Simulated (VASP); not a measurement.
Data:

```
SrS
1.0
    0.00000     2.98841     2.98841
    2.98841     0.00000     2.98841
    2.98841     2.98841     0.00000
Sr S
1 1
Cartesian
  0.00000   0.00000   0.00000
  2.98841   2.98841   2.98841
```

All values below come from PBEsol GGA, VASP's PBE PAW potentials (set 64) (plane waves; VASP). Numerical set-up: 530 eV cut-off, 7×7×7 Γ-centred mesh, Gaussian smearing of 0.050 eV, potentials Sr_sv S.

### Question
Give the elastic stiffness tensor with the ions relaxed (GPa, in the frame of the cell).

### Answer

```csv
,xx,yy,zz,yz,xz,xy
xx,124,18.4,18.4,0.0,0.0,0.0
yy,18.4,124,18.4,0.0,0.0,0.0
zz,18.4,18.4,124,0.0,0.0,0.0
yz,0.0,0.0,0.0,26.3,0.0,0.0
xz,0.0,0.0,0.0,0.0,26.3,0.0
xy,0.0,0.0,0.0,0.0,0.0,26.3
```

### Question
Predict the Hill bulk modulus, Hill shear modulus, Young's modulus, Poisson's ratio.

### Answer

Hill bulk modulus: 53.5 GPa
Hill shear modulus: 349 kbar
Young's modulus: 85.9 GPa
Poisson's ratio: 0.232

The compound is SrS in the rock salt structure. It was relaxed first.
